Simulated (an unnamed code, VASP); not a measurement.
# Cross-check of SiSe2 between VASP and the unnamed code

Wanted: the spread between two codes on one cell, functional and k mesh. The cell is taken from a series of runs on this material, whose earlier steps may have relaxed, scaled, displaced or heated it; both programs get it as it stands.

Program: the unnamed code. Level of theory: plane waves, with VASP 6.6.1 beside it; PBE. Results are calculated unless marked as measured.

## 1. The starting structure

The cell holds 3 atoms: 1 Si and 2 Se. Its edges and angles: a = 3.608 Å, b = 3.480 Å, c = 30.460 Å, α = 90.0°, β = 90.0°, γ = 121.2°. Vacuum lies along c.

## 2. The unnamed code: zone-centre phonons, PBE

The unnamed code runs on its PAW soft_1 files.

Second derivatives magnify differences that forces hide, and they need a tight electronic threshold.

Contents of input.yaml:

```yaml
crystal:
  lattice:
    - [3.6077093876, 0.0, 0.0]
    - [-1.8038546938, 2.9755885516, 0.0]
    - [0.0, 0.0, 30.46]
  atoms:
    - { symbol: Si, position: [0.3339419362, 0.6678838724, 0.3282994091] }
    - { symbol: Se, position: [0.6663623652, 0.3327247305, 0.3803956237] }
    - { symbol: Se, position: [0.6663623652, 0.3327247305, 0.2762031945] }
  periodic: [true, true, false]
kpoints:
  mp_grid: { grid: [15, 15, 1] }
hamiltonian:
  xc: pbe
  pseudopotentials: { kind: paw, paw: { folder: soft_1 } }
scf:
  occupations: { method: methfessel_paxton, width: 0.2 }
output:
  eigenvalues: true
phonons:
  method: dfpt
```

On the command line:

```
dft run input.yaml --threads 4 --pin off --max-ram 16384MiB --backend cpu --events-out ev --progress --plain --runs-dir out
```

Numbers of over 12 decimals in the logs are rounded to 6 here.

The log of the run:

```text
Warning: crystal.symmetry: narrowed to the stabiliser of the run's FFT grids — unitary ops 4 → 2. A phonons.method: dfpt run fills in the rows of the dynamical matrix that it does not solve by its symmetry operations, which is exact only for operations that map its FFT grids onto themselves: filled in by any other, the frequencies could depend on the order in which like atoms are typed, or, by more than the grids' own error, on where the crystal sits among the grids' points. Excluded: 2 operations. The run can therefore solve more perturbations, solve them on more k-points, or both, and cost more. [rest of the remark cut]
Engine: dft, aarch64-unknown-linux-gnu
Pseudopotentials: kind: paw
Pseudopotential: Si, paw, valence charge 4, recommended cutoff 420 eV (normal), soft_1/Si.paw
Pseudopotential: Se, paw, valence charge 16, recommended cutoff 420 eV (normal), soft_1/Se.paw
Functional definition: PBE
  parameter kappa = 0.804
  parameter beta = 0.066725
  exchange = pbe_x(kappa = kappa, mu = beta*pi^2/3)
  correlation = pbe_c(beta = beta)
Crystal: 3 atoms, lattice volume = 326.990 Å³
Basis set: ecut = 420 eV, 6323 PW (Γ), exchange–correlation on 60×60×432 points (8 copies of the dense FFT grid, shifted against one another)
Bands: 22, of which v1, the nominal top of the filled ones, is band 18 counted from 1 (17 counted from 0)
Symmetry: 4 space group operations
k-points: 64 of 225 (irreducible under 2 space group operations, time reversal used)
Non-local potential: Si, projectors of the file, l = 0: 2, l = 1: 2, l = 2: 1
Non-local potential: Se, projectors of the file, l = 0: 2, l = 1: 2, l = 2: 3, l = 3: 1
PAW form: soft (Blöchl's): semilocal exchange-correlation on the pseudo side does not see the compensation charge
PAW one-centre angular grid: Si, 110 points (default); XC on 64 Gauss nodes
PAW one-centre angular grid: Se, 590 points (default); XC on 64 Gauss nodes
Initial density: superposition of atomic densities (neutral atoms: chi_scale 0, normalization atom)
Initial wavefunctions: pseudopotential atomic-orbital guess
Functional: x = pbe(κ = 0.804, μ = 0.219515), c = pbe(β = 0.066725)
iter 1 solved again at ethr=1.97e-3 eV; its pass at ethr=3.10e-3 eV (dr2=7.08e-1 eV) is discarded
SCF iter   1: F=—  HF=-11573.877273 eV  |F-HF|=—  |Δ(HF+E_count)|=         —  Δρ=1.39e-2  dr2=7.16e-1  ethr=1.97e-3  ⟨swp⟩=1.2  Hψ=11620  notcnv=0
preconditioner: auto → LDOS  [metal: Δε(μ)=0.018 eV  Ē_g=9.203 eV  σ=0.200 eV  W_gap=0.07  n_scr=18 (ndim 8)  ℏωp=8.2 eV  f_vac=0.763  D(μ)=0.99/eV (n_scr^D=6)  β→1.0]
SCF iter   2: F=—  HF=-11573.735825 eV  |F-HF|=—  |Δ(HF+E_count)|=   1.41e-1  S|Δr|=    0.00e0  Δρ=4.36e-3  dr2=9.07e-2  ethr=1.97e-3  ⟨swp⟩=3.3  Hψ=2745  notcnv=0
SCF iter   3: F=—  HF=-11573.709093 eV  |F-HF|=—  |Δ(HF+E_count)|=   2.67e-2  S|Δr|=    0.00e0  Δρ=1.21e-3  dr2=1.11e-2  ethr=2.52e-4  ⟨swp⟩=3.9  Hψ=3924  notcnv=0
SCF iter   4: F=—  HF=-11573.705205 eV  |F-HF|=—  |Δ(HF+E_count)|=   3.89e-3  S|Δr|=    0.00e0  Δρ=2.32e-4  dr2=3.24e-4  ethr=3.09e-5  ⟨swp⟩=3.9  Hψ=3186  notcnv=0
SCF iter   5: F=—  HF=-11573.705221 eV  |F-HF|=—  |Δ(HF+E_count)|=   1.65e-5  S|Δr|=    0.00e0  Δρ=6.70e-5  dr2=1.94e-5  ethr=9.00e-7  ⟨swp⟩=2.9  Hψ=2143  notcnv=0
SCF iter   6: F=—  HF=-11573.705238 eV  |F-HF|=—  |Δ(HF+E_count)|=   1.61e-5  S|Δr|=    0.00e0  Δρ=2.39e-5  dr2=3.51e-6  ethr=5.39e-8  ⟨swp⟩=3.0  Hψ=3094  notcnv=0
SCF iter   7: F=—  HF=-11573.705272 eV  |F-HF|=—  |Δ(HF+E_count)|=   3.48e-5  S|Δr|=    0.00e0  Δρ=5.06e-6  dr2=7.29e-8  ethr=9.75e-9  ⟨swp⟩=3.0  Hψ=3046  notcnv=0
SCF iter   8: F=—  HF=-11573.705272 eV  |F-HF|=—  |Δ(HF+E_count)|=   1.49e-7  S|Δr|=    0.00e0  Δρ=7.75e-7  dr2=2.26e-9  ethr=2.02e-10  ⟨swp⟩=3.2  Hψ=2506  notcnv=0
SCF iter   9: F=—  HF=-11573.705272 eV  |F-HF|=—  |Δ(HF+E_count)|=   5.85e-9  S|Δr|=    0.00e0  Δρ=1.83e-7  dr2=1.35e-10  ethr=6.27e-12  ⟨swp⟩=3.2  Hψ=3138  notcnv=0
SCF iter  10: F=—  HF=-11573.705272 eV  |F-HF|=—  |Δ(HF+E_count)|=  7.31e-10  S|Δr|=    0.00e0  Δρ=6.70e-8  dr2=1.77e-11  ethr=1.00e-12  ⟨swp⟩=14.8  Hψ=10713  notcnv=0
SCF iter  11: F=-11573.705272 eV  HF=-11573.705272 eV  |F-HF|=3.64e-11  |Δ(HF+E_count)|=  1.67e-10  S|Δr|=    0.00e0  Δρ=9.66e-9  dr2=3.00e-13  ethr=1.00e-12  ⟨swp⟩=8.0  Hψ=7288  notcnv=0
SCF 1 converged in 11 iterations: F = -11573.705272 eV  dr2 = 3.00e-13
  greatest PAW one-centre occupation: 1.000 electrons in one spin orbital (limit 2), on the Se atom at site 1 (counted from 0), in its partial waves of l = 2
DFPT response loops at Γ: preconditioner auto → none (partly filled bands, converged f_vac=0.766); β = 0.50; Broyden in place of MSR1
SCF converged after 11 iterations
Stability not checked: this state was not tested for a lower state beside it, because cold or Methfessel-Paxton smearing, or corrected tetrahedra, fill the levels in a way that the test cannot read (fill_not_monotonic; see scf.lower_state_search)
Free energy (F): -11573.705272 eV
Harris-Foulkes:  -11573.705272 eV  (|F-HF|=3.64e-11)
Internal energy: -11573.706003 eV  (E = F + TS)
E sigma→0 (E₀):  -11573.705455 eV
Entropy (-TS):   0.000731 eV (0.244 meV/atom)
Fermi energy:    -5.382412 eV
Step filling:    the computed levels leave a gap of 0.0437 eV = 0.2 smearing widths at the electron count; against every level under it full and every level over it empty, smearing changes F+E_penalty+E_count by +1.138 meV and its σ→0 estimate by +0.955 meV
--- Per-component energies (eV) ---
  E_band       = -1238.455256
  E_kinetic    = 260.668964
  E_local      = -68962.892430  (includes V_loc(G=0)·N_el)
  E_nonlocal   = -687.631652
  E_hartree    = 34378.297030
  E_xc         = -225.459233
  E_vxc        = -226.978422  (∫ρ·V_xc dr)
  E_paw        = -4771.431512  (= ΣΔE_a)
  E_vpaw       = -378.215015  (= ΣTr[D̂ρ^β])
  E_aug_tail   = -0.000729  (compensation charges beyond the density's cutoff)
  E_ewald      = 28434.743559
  E_smearing   = 0.000731  (= −TS)
  E_closure    = 0.000000  (closes the sum)
  Σ components = -11573.705272   (vs F -11573.705272, Δ=0.00e0)
--- Band table (eV; the first three rows and the last of 64) ---
  k-point 0: bands = [... 14 lower, -6.6116, -6.3695, -5.2030, -4.9774, -4.6284, -2.3623, -1.7564, -1.5378]
  k-point 1: bands = [... 14 lower, -6.9545, -6.7508, -5.3687, -5.2846, -4.2452, -2.1862, -1.9139, -1.2490]
  k-point 2: bands = [... 14 lower, -7.4962, -7.0913, -6.1760, -5.5006, -3.9716, -2.0613, -1.7699, -0.7789]
  k-point 63: bands = [... 14 lower, -9.6316, -9.5332, -7.5297, -6.0876, -4.3418, -2.3810, -0.5762, -0.0710]
--- Phonons (Γ-DFPT): 9 representative perturbations + reference, on 64 of 225 k-points (Σ response iterations 35) ---
  ASR residual: 1.154e-5 → 0.000e0 eV/Å²; symmetrization residual: 2.657e-6 eV/Å²
  The last average, over the group as it would stand without the narrowing to the FFT grids, took up to 2.724e-6 eV/Å² of the zone centre's force constants
  ASR residual per site (eV/Å²): 1.15e-5 4.89e-6 4.06e-6
  Γ frequencies (cm⁻¹): -124.96 -115.88 0.00 0.00 0.00 155.59 197.26 227.09 352.43
  non-analytic LO–TO correction: not included (Born effective charges unavailable; polar crystals: no LO–TO splitting at Γ)
```

The job ended after 2.3 min (4 threads of Arm Neoverse V1, shared host; peak memory 1.9 GiB).

In the SCF lines HF is the Harris–Foulkes energy and dr2 the Hartree energy of the density residual, in eV; the loop may stop once dr2 is under the threshold and the program's other checks hold. Hψ counts applications of the Hamiltonian.

[end of part 1 of 2]

[Lines on the potential files, build, host, timing and source positions are cut from VASP's logs without a mark.]

[Logs are printed without paths, hosts, clocks, repeated set-up lines and the standing remarks that a program may print on its own settings, such as how far it seeks lower states.]

[Hosts, paths, dates, database ids (printed as entryN), source tags and the programs' standing remarks are cut or masked in the printed files.]

[VASP runs that did not converge can be left out without a line of their own.]
